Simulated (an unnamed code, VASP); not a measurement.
# Cross-check of HfSnS4 (1T-SnS2 under 1T-HfS2, AA') between VASP and the unnamed code, part 2 of 2

One calculation is typed for both programs; each brings its own data sets. How far apart do they land? Of the first pair: The structure shown is the start of the unnamed-code relaxation below; VASP solves that cell, so the two are compared at the walk's first step.

VASP 6.6.1 and the unnamed code.

So far: Set-up; the unnamed code: relaxation, PBE with D3(BJ); VASP: single point, PBE with D3(BJ), start cell, pair 1.

**4. Comparison**

Known differences besides the potentials themselves: the unnamed code cuts the interaction across the vacuum, VASP repeats the sheet with a dipole correction (LDIPOL); the data sets hold 64 valence electrons in the unnamed code (on its default PAW (the set named soft_2) files) and 48 in VASP; the cutoff is 420 eV in the unnamed code and 400 eV in VASP. Total energies have different zeros and are not compared.

Forces (eV/Å; atoms numbered as in POSCAR):

| atom | unnamed code x, y, z | VASP x, y, z |
| --- | --- | --- |
| S1 | 0.000, 0.000, -6.570 | 0.000, 0.000, -6.544 |
| S2 | 0.000, 0.000, 6.521 | 0.000, 0.000, 6.495 |
| S3 | 0.000, 0.000, 1.836 | 0.000, 0.000, 1.897 |
| S4 | 0.000, 0.000, -1.856 | 0.000, 0.000, -1.917 |
| Sn5 | 0.000, 0.000, 0.063 | 0.000, 0.000, 0.062 |
| Hf6 | 0.000, 0.000, 0.006 | 0.000, 0.000, 0.006 |

The forces differ by 22 meV/Å r.m.s., which is 1.0 % of the r.m.s. force of 2.264 eV/Å (both taken over all components). Where the cell holds vacuum, a pressure given here is an average over it and none of the material.

**5. The unnamed code: relaxation, PBE with D3(BJ)**

This run makes the geometry at which the two programs are then compared.

The structure compared here is the end of the unnamed-code relaxation.

This is the run of step 2 again, met here at its other cell.

**6. VASP: single point, PBE with D3(BJ), relaxed cell, pair 2**

The same cell, functional, mesh and smearing now go to VASP, with its own data sets.

INCAR

```
SYSTEM = HfSnS4
PREC = Accurate
ENCUT = 400
EDIFF = 1E-06
NELM = 120
ISMEAR = -1
SIGMA = 0.05
LREAL = .FALSE.
ALGO = Normal
GGA = PE
IVDW = 12
NBANDS = 30
LASPH = .TRUE.
LORBIT = 11
LWAVE = .FALSE.
LCHARG = .FALSE.
ISIF = 2
LDIPOL = .TRUE.
IDIPOL = 3
DIPOL = 0.5 0.5 0.493
LVHAR = .TRUE.
GGA_COMPAT = .FALSE.
EFERMI = MIDGAP
NELMDL = -8
KPAR = 2
```

POSCAR

```
HfSnS4
1.0
    3.6398616810      0.0000000000      0.0000000000
   -1.8199308405      3.1522126820      0.0000000000
    0.0000000000      0.0000000000     47.0273260323
S Sn Hf
4 1 1
Direct
    0.6666666667      0.3333333333      0.3980572856
    0.3333333333      0.6666666667      0.4614565995
    0.6666666667      0.3333333333      0.5246936031
    0.0000000000      0.0000000000      0.5860843256
    0.0000000000      0.0000000000      0.4297871799
    0.3333333333      0.6666666667      0.5553620509
```

KPOINTS

```
Automatic mesh
0
Gamma
12 12 1
0 0 0
```

The projector-augmented-wave data sets are S, Sn_d and Hf_pv (PBE family, release 64).

The run is started by

```
mpirun -np 2 vasp_std
```

Numbers of over 12 decimals in the logs are rounded to 6 here.

The program printed:

```text
[... set-up lines as in an earlier step ...]
 entering main loop
       N       E                     dE             d eps       ncg     rms          rms(c)
DAV:   1     0.345946172353E+03    0.34595E+03   -0.17629E+04  1428   0.101E+03
DAV:   2     0.121443044972E+02   -0.33380E+03   -0.32462E+03  1576   0.243E+02
DAV:   3    -0.362595469484E+02   -0.48404E+02   -0.47933E+02  1334   0.104E+02
DAV:   4    -0.383667818490E+02   -0.21072E+01   -0.20958E+01  1490   0.267E+01
[...]
DAV:  28    -0.360695029979E+02   -0.15822E-05   -0.22804E-08   852   0.470E-04    0.536E-04
DAV:  29    -0.360695045442E+02   -0.15463E-05   -0.38849E-08   858   0.515E-04    0.330E-04
DAV:  30    -0.360695047907E+02   -0.24657E-06   -0.90816E-09   852   0.315E-04
   1 F= -.37726523E+02 E0= -.37726523E+02  d E =-.411649E-06
```

Hardware: 2 MPI ranks of Intel Xeon Platinum 8375C at 2.90GHz (Ice Lake), shared host.

Parts of OUTCAR (step 6):

```text
 Edisp (eV)   -1.65702

  Total      -0.33989    -0.33989    -0.25125     0.00000    -0.00000     0.00000
  in kB      -1.00926    -1.00926    -0.74604     0.00000    -0.00000     0.00000
  external pressure =       -0.92 kB  Pullay stress =        0.00 kB

 POSITION                                       TOTAL-FORCE (eV/Angst)
 -----------------------------------------------------------------------------------
      1.81993      1.05074     18.71957        -0.000000      0.000000      0.005084
     -0.00000      2.10148     21.70107        -0.000000      0.000000     -0.004990
      1.81993      1.05074     24.67494         0.000000     -0.000000      0.063256
      0.00000      0.00000     27.56198         0.000000     -0.000000     -0.063696
      0.00000      0.00000     20.21174        -0.000000     -0.000000     -0.000065
     -0.00000      2.10148     26.11719        -0.000000     -0.000000      0.000411
 -----------------------------------------------------------------------------------
    total drift:                               -0.000000     -0.000000      0.000146

  FREE ENERGIE OF THE ION-ELECTRON SYSTEM (eV)
  ---------------------------------------------------
  free  energy   TOTEN  =       -37.7265229512 eV

  energy  without entropy=      -37.7265225395  energy(sigma->0) =      -37.72652275

[... 1 part as in an earlier step ...]

[... 2 further parts left out ...]
[key lines of the parts left out:]
E-fermi :  -3.2499
```

**7. Side by side**

What differs besides the data sets and the points named for the pairs above, as far as they apply: the data sets hold 64 valence electrons in the unnamed code (on its default PAW (the set named soft_2) files) and 48 in VASP. Total energies have different zeros and are not compared.

Compared:

| quantity | unnamed code | VASP | difference |
| --- | --- | --- | --- |
| gap on the k mesh (eV) | 1.170 | 1.189 | -0.019 |

Forces (eV/Å; atoms numbered as in POSCAR):

| atom | unnamed code x, y, z | VASP x, y, z |
| --- | --- | --- |
| S1 | 0.000, 0.000, 0.000 | 0.000, 0.000, 0.005 |
| S2 | 0.000, 0.000, 0.000 | 0.000, 0.000, -0.005 |
| S3 | 0.000, 0.000, 0.000 | 0.000, 0.000, 0.063 |
| S4 | 0.000, 0.000, 0.000 | 0.000, 0.000, -0.064 |
| Sn5 | 0.000, 0.000, 0.000 | 0.000, 0.000, 0.000 |
| Hf6 | 0.000, 0.000, 0.000 | 0.000, 0.000, 0.000 |

The forces differ by 21 meV/Å r.m.s., where the r.m.s. force is 0.000 eV/Å in the unnamed code and 0.021 eV/Å in VASP: the atoms lie near their places of rest in the unnamed code, so a percentage would say little (all taken over all components). A gap on the mesh is an upper bound, since the band edges may lie between its points; neither run holds spin-orbit coupling, which can move the band edges of a compound of Hf. Where the cell holds vacuum, a pressure given here is an average over it and none of the material.

**8. Further runs**

Further runs change the set-up of one program: the unnamed code's method, potentials or start, or VASP's data sets, cutoff or form of LDA. The table gives the unnamed code less VASP for each quantity, since a change that brings one quantity closer may part another.

| run | r.m.s. force difference (meV/Å) | gap on the k mesh (eV) |
| --- | --- | --- |
| as above | 21 | -0.019 |
| VASP with the data sets S, Sn_sv_GW and Hf_sv and a cutoff of 520 eV | 17 | -0.020 |

**9. Summary of results**

| Quantity | Value |
| --- | --- |
| r.m.s. force difference (single point, PBE with D3(BJ), start cell, pair 1) | 0.99 % of the r.m.s. force |
| r.m.s. force difference (single point, PBE with D3(BJ), relaxed cell, pair 2) | 21 meV/Å |

In words: The r.m.s. force difference is 21 meV/Å (single point, PBE with D3(BJ), relaxed cell, pair 2), beyond the 12 meV/Å picked in this series as the mark of a large difference. The data sets hold unlike numbers of valence electrons (64 in the unnamed code and 48 in VASP), so part of the differences may come from the potentials. For single point, PBE with D3(BJ), relaxed cell, pair 2, no further run moves any of the tabulated differences by more than a quarter of its size. How closely two codes agree says nothing of how well the functional describes the real material.

[Lines on the potential files, build, host, timing and source positions are cut from VASP's logs without a mark.]

[Logs are printed without paths, hosts, clocks, repeated set-up lines and the standing remarks that a program may print on its own settings, such as how far it seeks lower states.]

[Hosts, paths, dates, database ids (printed as entryN), source tags and the programs' standing remarks are cut or masked in the printed files.]

[VASP runs that did not converge can be left out without a line of their own.]
